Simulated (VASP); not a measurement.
# CoCl2 (Fm-3m) in VASP: a series of runs

Runs on CoCl2. Level: LDA+U. Tasks: single point.

Everything below comes from runs of VASP 6.6.1. Logs are shortened: lines on timing, memory, paths and dates and some standing lists are left out, and cuts for length are marked.

### Step 1. The crystal as given

It takes space group Fm-3m (No. 225, cubic). Conventional cell: a = 6.124 Å, b = 6.124 Å, c = 6.124 Å, α = 90.00°, β = 90.00°, γ = 90.00°. Co (site symmetry m-3m) is surrounded by 8 Cl at 2.65 Å. Cl (site symmetry -43m) has 4 Co at 2.65 Å as nearest neighbours.

The cell comes from a database or a generator and needn't be the stable form of this composition.

### Step 2. Single point, LDA+U, collinear spin, ferromagnetic start

INCAR reads:

```
PREC = Accurate ; ENCUT = 520
EDIFF = 1E-6 ; ISMEAR = 0
SIGMA = 0.05 ; LREAL = False
LASPH = True ; NELM = 120
ALGO = Normal ; ISIF = 2
LWAVE = False ; LCHARG = False
ISPIN = 2 ; MAGMOM = 2 0 0
LORBIT = 11 ; LMAXMIX = 4
LDAU = True ; LDAUTYPE = 2
LDAUL = 2 -1 ; LDAUU = 7 0
LDAUJ = 0 0 ; LDAUPRINT = 1
NBANDS = 22
```

KPOINTS reads:

```
regular mesh
0
Gamma
  5 5 5
```

POSCAR reads:

```
CoCl2
1.0
    0.0000000000      3.0618623500      3.0618623500
    3.0618623500      0.0000000000      3.0618623500
    3.0618623500      3.0618623500      0.0000000000
Co Cl
1 2
Direct
    0.0000000000      0.0000000000      0.0000000000
    0.2500000000      0.2500000000      0.2500000000
    0.7500000000      0.7500000000      0.7500000000
```

Potentials or basis: VASP PAW LDA potentials, release 64 (Co, Cl).

The run is started by

```
> cat potpaw_LDA.64/Co/POTCAR potpaw_LDA.64/Cl/POTCAR > POTCAR
> mpirun -np 1 vasp_std > vasp.out
```

OUTCAR:

```text
PREC = Accurate
   ENCUT = 520
   EDIFF = 1E-6
   ISMEAR = 0
   LREAL = False
   LASPH = True
   NELM = 120
   ISIF = 2
   ISPIN = 2
   LORBIT = 11

 ion  position               nearest neighbor table
   1  0.000  0.000  0.000-   3 2.65   3 2.65   3 2.65   2 2.65   3 2.65   2 2.65   2 2.65   2 2.65

   2  0.250  0.250  0.250-   1 2.65   1 2.65   1 2.65   1 2.65
   3  0.750  0.750  0.750-   1 2.65   1 2.65   1 2.65   1 2.65

  LATTYP: Found a face centered cubic cell.
 ALAT       =     6.1237247000

  Lattice vectors:

 A1 = (   0.0000000000,   3.0618623500,   3.0618623500)
 A2 = (   3.0618623500,   0.0000000000,   3.0618623500)
 A3 = (   3.0618623500,   3.0618623500,   0.0000000000)

Analysis of symmetry for initial positions (statically):
=====================================================================
 Subroutine PRICEL returns:
 Original cell was already a primitive cell.

 Routine SETGRP: Setting up the symmetry group for a
 face centered cubic supercell.

 Subroutine GETGRP returns: Found 48 space group operations
 (whereof 48 operations were pure point group operations)
 out of a pool of 48 trial point group operations.

The static configuration has the point symmetry O_h .

Analysis of symmetry for dynamics (positions and initial velocities):
=====================================================================
 Subroutine PRICEL returns:
 Original cell was already a primitive cell.

 Routine SETGRP: Setting up the symmetry group for a
 face centered cubic supercell.

 Subroutine GETGRP returns: Found 48 space group operations
 (whereof 48 operations were pure point group operations)
 out of a pool of 48 trial point group operations.

The dynamic configuration has the point symmetry O_h .

Analysis of structural, dynamic, and magnetic symmetry:
=====================================================================
 Subroutine PRICEL returns:
 Original cell was already a primitive cell.

 Routine SETGRP: Setting up the symmetry group for a
 face centered cubic supercell.

 Subroutine GETGRP returns: Found 48 space group operations
 (whereof 48 operations were pure point group operations)
 out of a pool of 48 trial point group operations.

The overall configuration has the point symmetry O_h .

 Subroutine INISYM returns: Found 48 space group operations
 (whereof 48 operations are pure point group operations),
 and found     1 'primitive' translations

----------------------------------------------------------------------------------------

                                     Primitive cell

  volume of cell :      57.4099

  direct lattice vectors                    reciprocal lattice vectors
     0.000000000  3.061862350  3.061862350    -0.163299307  0.163299307  0.163299307
     3.061862350  0.000000000  3.061862350     0.163299307 -0.163299307  0.163299307
     3.061862350  3.061862350  0.000000000     0.163299307  0.163299307 -0.163299307

  length of vectors
     4.330127261  4.330127261  4.330127261     0.282842697  0.282842697  0.282842697

  position of ions in fractional coordinates (direct lattice)
     0.000000000  0.000000000  0.000000000
     0.250000000  0.250000000  0.250000000
     0.750000000  0.750000000  0.750000000

  ion indices of the primitive-cell ions
   primitive index   ion index
                 1           1
                 2           2
                 3           3

----------------------------------------------------------------------------------------

 KPOINTS: regular mesh

Automatic generation of k-mesh.
 Grid dimensions read from file:
 generate k-points for:    5    5    5

[... 71 lines left out ...]
  Thomas-Fermi vector in A             =   2.342510
   LORBIT       =     11    0 simple, 1 ext, 2 COOP (PROOUT), +10 PAW based schemes
 LDA+U is selected, type is set to LDAUTYPE =  2
   angular momentum for each species LDAUL =     2   -1
   U (eV)           for each species LDAUU =   7.0  0.0
   J (eV)           for each species LDAUJ =   0.0  0.0
   GGA     = CA    functional components
   LHFCALC =     F    Hartree Fock is set to
   AEXX    =    0.0000 exact exchange contribution
   IVDW    =     0    specifies the selected vdW correction
   LEPSILON=     F    determine dielectric tensor
   LRPA    =     F    only Hartree local field effects (RPA)
 spin polarized calculation
 Gauss-broadening in eV      SIGMA  =   0.05
  energy-cutoff  :      520.00
  volume of cell :       57.41
 maximum number of plane-waves:      1562
   NGX = 17   NGY = 17   NGZ = 17

 number of electron      22.9999995 magnetization       3.2152246

 Free energy of the ion-electron system (eV)
  ---------------------------------------------------
  ext. energy  EPLUGINS =         0.00000000
  ---------------------------------------------------
  free energy    TOTEN  =        -8.49267276 eV

  energy without entropy =       -8.49228320  energy(sigma->0) =       -8.49247798

atom =   1  type =  1  l = 2

 onsite density matrix

spin component  1

  0.9905 -0.0000 -0.0000 -0.0000 -0.0000
 -0.0000  0.9905  0.0000  0.0000 -0.0000
 -0.0000  0.0000  0.9684  0.0000 -0.0000
 -0.0000  0.0000  0.0000  0.9905 -0.0000
 -0.0000 -0.0000 -0.0000 -0.0000  0.9684

spin component  2

  0.0765  0.0000 -0.0000  0.0000 -0.0000
  0.0000  0.0765 -0.0000 -0.0000 -0.0000
 -0.0000 -0.0000  0.9629  0.0000 -0.0000
  0.0000 -0.0000  0.0000  0.0765 -0.0000
 -0.0000 -0.0000 -0.0000 -0.0000  0.9629

 occupancies and eigenvectors

  o =  0.0765  v =  0.0000  0.0000  0.0000  0.0000  0.0000  0.0000  0.9993  0.0000  0.0375  0.0000      0.0000  0.0000  0.0000  0.0000  0.0000  0.0000  0.0000  0.0000  0.0000  0.0000
  o =  0.0765  v =  0.0000  0.0000  0.0000  0.0000  0.0000  1.0000  0.0000  0.0000  0.0000  0.0000      0.0000  0.0000  0.0000  0.0000  0.0000  0.0000  0.0000  0.0000  0.0000  0.0000
  o =  0.0765  v =  0.0000  0.0000  0.0000  0.0000  0.0000  0.0000 -0.0375 -0.0000  0.9993 -0.0000      0.0000  0.0000  0.0000  0.0000  0.0000  0.0000  0.0000  0.0000  0.0000  0.0000
  o =  0.9629  v =  0.0000  0.0000  0.0000  0.0000  0.0000  0.0000  0.0000 -0.1515 -0.0000 -0.9885      0.0000  0.0000  0.0000  0.0000  0.0000  0.0000  0.0000  0.0000  0.0000  0.0000
  o =  0.9629  v =  0.0000  0.0000  0.0000  0.0000  0.0000  0.0000  0.0000  0.9885  0.0000 -0.1515      0.0000  0.0000  0.0000  0.0000  0.0000  0.0000  0.0000  0.0000  0.0000  0.0000
  o =  0.9684  v =  0.0000  0.0000 -0.0137  0.0000 -0.9999  0.0000  0.0000  0.0000  0.0000  0.0000      0.0000  0.0000  0.0000  0.0000  0.0000  0.0000  0.0000  0.0000  0.0000  0.0000
  o =  0.9684  v =  0.0000 -0.0000 -0.9999 -0.0000  0.0137  0.0000  0.0000  0.0000  0.0000  0.0000      0.0000  0.0000  0.0000  0.0000  0.0000  0.0000  0.0000  0.0000  0.0000  0.0000
  o =  0.9905  v =  1.0000  0.0000  0.0000  0.0000  0.0000  0.0000  0.0000  0.0000  0.0000  0.0000      0.0000  0.0000  0.0000  0.0000  0.0000  0.0000  0.0000  0.0000  0.0000  0.0000
  o =  0.9905  v =  0.0000 -0.3815  0.0000  0.9244 -0.0000  0.0000  0.0000  0.0000  0.0000  0.0000      0.0000  0.0000  0.0000  0.0000  0.0000  0.0000  0.0000  0.0000  0.0000  0.0000
  o =  0.9905  v =  0.0000 -0.9244  0.0000 -0.3815 -0.0000  0.0000  0.0000  0.0000  0.0000  0.0000      0.0000  0.0000  0.0000  0.0000  0.0000  0.0000  0.0000  0.0000  0.0000  0.0000

 number of electron      22.9999994 magnetization       3.0000446

 Free energy of the ion-electron system (eV)
  ---------------------------------------------------
  ext. energy  EPLUGINS =         0.00000000
  ---------------------------------------------------
  free energy    TOTEN  =       -10.70702253 eV

  energy without entropy =      -10.70702253  energy(sigma->0) =      -10.70702253

 E-fermi :   3.6824     XC(G=0): -10.2604

 val. band max:        3.4088325659   @ k =  -0.4000   0.4000   0.0000
 cond. band min:       5.9352589591   @ k =  -0.4000   0.4000   0.0000
 fundamental gap:      2.5264263932
 Fermi energy:         3.6823764322

 spin component 1

 k-point     1 :       0.0000    0.0000    0.0000
  band No.  band energies     occupation
      1     -11.9747      1.00000
      2      -9.5169      1.00000
      3      -3.8542      1.00000
      4      -3.8542      1.00000
      5      -3.8542      1.00000
      6      -2.3630      1.00000
[... 239 lines left out ...]
     21      15.9780      0.00000
     22      16.8177      0.00000
 Fermi energy:         3.6823764322

 spin component 2

 k-point     1 :       0.0000    0.0000    0.0000
  band No.  band energies     occupation
      1     -11.8575      1.00000
      2      -9.4077      1.00000
      3      -0.5649      1.00000
      4      -0.5647      1.00000
      5      -0.1144      1.00000
      6      -0.1144      1.00000
[... 239 lines left out ...]
     21      16.3977      0.00000
     22      17.0477      0.00000

------------------------ aborting loop because EDIFF is reached ----------------------------------------

  FORCE on cell =-STRESS in cart. coord.  units (eV):
  Direction    XX          YY          ZZ          XY          YZ          ZX
  --------------------------------------------------------------------------------------
  -------------------------------------------------------------------------------------
  Total       -1.3619029     -1.3619029     -1.3619029      0.0000000     -0.0000000     -0.0000000
  in kB      -38.0075385    -38.0075385    -38.0075385      0.0000000     -0.0000000     -0.0000000
  external PRESSURE =     -38.0075385 kB  Pullay stress =       0.0000000 kB

 VOLUME and BASIS-vectors are now :
 -----------------------------------------------------------------------------
  energy-cutoff  :      520.00
  volume of cell :       57.41
      direct lattice vectors                 reciprocal lattice vectors
     0.000000000  3.061862350  3.061862350    -0.163299307  0.163299307  0.163299307
     3.061862350  0.000000000  3.061862350     0.163299307 -0.163299307  0.163299307
     3.061862350  3.061862350  0.000000000     0.163299307  0.163299307 -0.163299307

 POSITION                                       TOTAL-FORCE (eV/Angst)
 -----------------------------------------------------------------------------------
      0.00000      0.00000      0.00000         0.000000     -0.000000     -0.000000
      1.53093      1.53093      1.53093         0.000000      0.000000      0.000000
      4.59279      4.59279      4.59279        -0.000000     -0.000000     -0.000000
 -----------------------------------------------------------------------------------
    total drift:                                0.000000     -0.000000      0.000000

  FREE ENERGIE OF THE ION-ELECTRON SYSTEM (eV)
  ---------------------------------------------------
  free  energy   TOTEN  =       -10.7070225342 eV

  energy  without entropy=      -10.7070225342  energy(sigma->0) =      -10.70702253

 total charge

# of ion       s       p       d       tot
------------------------------------------
    1        0.249   0.233   7.045   7.528
    2        1.604   3.499   0.000   5.103
    3        1.604   3.499   0.000   5.103
--------------------------------------------------
tot          3.457   7.232   7.045  17.734

 magnetization (x)

# of ion       s       p       d       tot
------------------------------------------
    1        0.012   0.009   2.750   2.771
    2        0.005   0.081   0.000   0.087
    3        0.005   0.081   0.000   0.087
--------------------------------------------------
tot          0.023   0.172   2.750   2.944
```

Wall time 47 s (1 thread of AMD EPYC, shared host); peak memory 0.14 GiB.

Results:

| Property | Result |
| --- | --- |
| Free energy | -10.7070 eV |
| Pressure | -3.8 GPa |
| Band gap on the k mesh | 2.53 eV, direct |
| Net moment | 3.00 μB per cell |
| Site moments | Co +2.77; Cl +0.09 μB |
| Valence electrons inside the program's atomic spheres | Co 7.53; Cl 5.10 |

Eigenvalues of the final occupation matrices:
| site | spin | trace | eigenvalues |
| --- | --- | --- | --- |
| site 1 d | 1 | 4.91 | 0.97 0.97 0.99 0.99 0.99 |
| site 1 d | 2 | 2.16 | 0.08 0.08 0.08 0.96 0.96 |

Caveat: an odd mesh through Γ misses points on the zone boundary, where band edges often lie; a cell with one magnetic atom can't hold antiferromagnetic order, which such compounds often take.

### Step 3. Single point, LDA+U, collinear spin, antiferromagnetic start

INCAR reads:

```
SYSTEM = CoCl2
ALGO = Normal
EDIFF = 1E-6
ENCUT = 520
ISIF = 2
ISMEAR = 0
ISPIN = 2
LASPH = .TRUE.
LCHARG = .FALSE.
LDAU = .TRUE.
LDAUJ = 0 0
LDAUL = 2 -1
LDAUPRINT = 1
LDAUTYPE = 2
LDAUU = 7 0
LMAXMIX = 4
LORBIT = 11
LREAL = .FALSE.
LWAVE = .FALSE.
MAGMOM = 2 -2 0 0 0 0
NBANDS = 36
NELM = 100
PREC = Accurate
SIGMA = 0.05
```

KPOINTS reads:

```
k-points
0
G
  5 5 5
  0 0 0
```

POSCAR reads:

```
CoCl2
1.0
    0.0000000000      3.0618623500      3.0618623500
    3.0618623500      0.0000000000      3.0618623500
    6.1237247000      6.1237247000      0.0000000000
Co Cl
2 4
Direct
    0.0000000000      0.0000000000      0.0000000000
    0.0000000000      0.0000000000      0.5000000000
    0.2500000000      0.2500000000      0.1250000000
    0.2500000000      0.2500000000      0.6250000000
    0.7500000000      0.7500000000      0.3750000000
    0.7500000000      0.7500000000      0.8750000000
```

Potentials or basis: VASP PAW LDA potentials, release 64 (Co, Cl).

The run is started by

```
> cat potpaw_LDA.64/Co/POTCAR potpaw_LDA.64/Cl/POTCAR > POTCAR
> mpirun -np 1 vasp_std > vasp.out
```

Wall time 8 min (1 thread of AMD EPYC, shared host); peak memory 0.24 GiB.

The run converged. Its results:

```
Free energy                                           : -21.4279 eV
Pressure                                              : -3.8 GPa
Band gap on the k mesh                                : 2.63 eV
Net moment                                            : 0.00 μB per cell
Site moments                                          : Co +2.77, -2.77; Cl +0.04, -0.04 μB
Valence electrons inside the program's atomic spheres : Co 7.53; Cl 5.10
```

Levels at points of the mesh, in eV from the valence-band top:
Spin up:
| k point | band 21 | band 22 | band 23 | band 24 | band 25 | band 26 |
| --- | --- | --- | --- | --- | --- | --- |
| (0.00, 0.00, 0.00) | -0.99 | -0.99 | -0.99 | 2.89 | 2.99 | 3.10 |
Spin down:
```
           k point  band 21  band 22  band 23  band 24  band 25  band 26
(0.00, 0.00, 0.00)    -0.99    -0.99    -0.99     2.89     2.99     3.10
```

Eigenvalues of the final occupation matrices:
```csv
site,spin,trace,eigenvalues
site 1 d,1,4.91,0.97 0.97 0.99 0.99 0.99
site 1 d,2,2.16,0.08 0.08 0.08 0.96 0.96
site 2 d,1,2.16,0.08 0.08 0.08 0.96 0.96
site 2 d,2,4.91,0.97 0.97 0.99 0.99 0.99
```

Caveat: an odd mesh through Γ misses points on the zone boundary, where band edges often lie.

(Part 1 of 2 ends here.)
